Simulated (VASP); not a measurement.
Output of a VASP run:

### OSZICAR
```
       N       E                     dE             d eps       ncg     rms          rms(c)
DAV:   1     0.150878452331E+03    0.15088E+03   -0.10232E+04  3128   0.159E+03
DAV:   2    -0.161260171811E+02   -0.16700E+03   -0.16177E+03  3400   0.430E+02
DAV:   3    -0.233581535266E+02   -0.72321E+01   -0.71303E+01  3408   0.928E+01
DAV:   4    -0.234519561622E+02   -0.93803E-01   -0.93320E-01  3575   0.104E+01
DAV:   5    -0.234529986519E+02   -0.10425E-02   -0.10421E-02  3487   0.102E+00    0.323E+01
DAV:   6    -0.191830946628E+02    0.42699E+01   -0.30915E+01  3924   0.732E+01    0.929E+00
DAV:   7    -0.183337198546E+02    0.84937E+00   -0.71436E+00  3590   0.351E+01    0.104E+01
DAV:   8    -0.182440695549E+02    0.89650E-01   -0.79914E-01  3334   0.138E+01    0.156E+00
DAV:   9    -0.182124411286E+02    0.31628E-01   -0.87515E-02  3703   0.454E+00    0.294E-01
DAV:  10    -0.182122492208E+02    0.19191E-03   -0.54620E-03  3255   0.912E-01    0.274E-01
DAV:  11    -0.182121121763E+02    0.13704E-03   -0.75465E-04  3195   0.376E-01    0.759E-02
DAV:  12    -0.182121218502E+02   -0.96739E-05   -0.18947E-04  3195   0.164E-01    0.791E-02
DAV:  13    -0.182121085027E+02    0.13347E-04   -0.54105E-05  3175   0.810E-02    0.396E-03
DAV:  14    -0.182121086146E+02   -0.11186E-06   -0.57751E-07  3415   0.946E-03    0.231E-03
DAV:  15    -0.182121086131E+02    0.14556E-08   -0.14891E-07  1915   0.591E-03
   1 F= -.18212109E+02 E0= -.18211728E+02  d E =-.114236E-02
```

**OUTCAR**
```
------------------------ aborting loop because EDIFF is reached ----------------------------------------
  FORCE on cell =-STRESS in cart. coord.  units (eV):
  Direction    XX          YY          ZZ          XY          YZ          ZX
  --------------------------------------------------------------------------------------
  Total        2.1914259      2.1914259      2.1914259     -0.0000000      0.0000000     -0.0000000
  in kB      209.6306658    209.6306658    209.6306658     -0.0000000      0.0000000     -0.0000000
  external PRESSURE =     209.6306658 kB  Pullay stress =       0.0000000 kB
  volume of cell :       16.75
      direct lattice vectors                 reciprocal lattice vectors
     0.000000000  2.030723771  2.030723771    -0.246217633  0.246217633  0.246217633
     2.030723771  0.000000000  2.030723771     0.246217633 -0.246217633  0.246217633
     2.030723771  2.030723771  0.000000000     0.246217633  0.246217633 -0.246217633
  FREE ENERGIE OF THE ION-ELECTRON SYSTEM (eV)
  ---------------------------------------------------
  free  energy   TOTEN  =       -18.2121086131 eV

  energy  without entropy=      -18.2109662543  energy(sigma->0) =      -18.21172783
```
(Selected blocks of OUTCAR.)

**POSCAR**
```
VN
1
    0.0000000000     2.0307237709     2.0307237709
    2.0307237709     0.0000000000     2.0307237709
    2.0307237709     2.0307237709     0.0000000000
V N
1 1
Direct
  0.0000000000   0.0000000000   0.0000000000
  0.5000000000   0.5000000000   0.5000000000
```

Reconstruct the remaining input files.

Several could match; the one computed here: the input of the run itself, RPBE GGA, plane waves, VASP's PBE PAW potentials (set 64).

KPOINTS:
```
kpoints
0
Gamma
  15 15 15
0 0 0
```

INCAR:
```
SYSTEM = VN
PREC = Accurate; ENCUT = 520; LREAL = .False.
LASPH = .True.
EDIFF = 1E-7; NELM = 100; ALGO = Normal
LMAXMIX = 4
ISMEAR = 1; SIGMA = 0.1
GGA = RP
ISIF = 2
LWAVE = .False.; LCHARG = .False.
```

POTCAR, in this order: V_sv N (PBE.64 set). Program: vasp_std.

The compound is VN in the rock salt structure, which distorts at low temperature. This cell is one point of a volume scan, at 0.94 of the reference volume. The run is not spin-polarised, so no magnetic state was tried. VASP warned that the highest band is occupied, so more bands are needed.
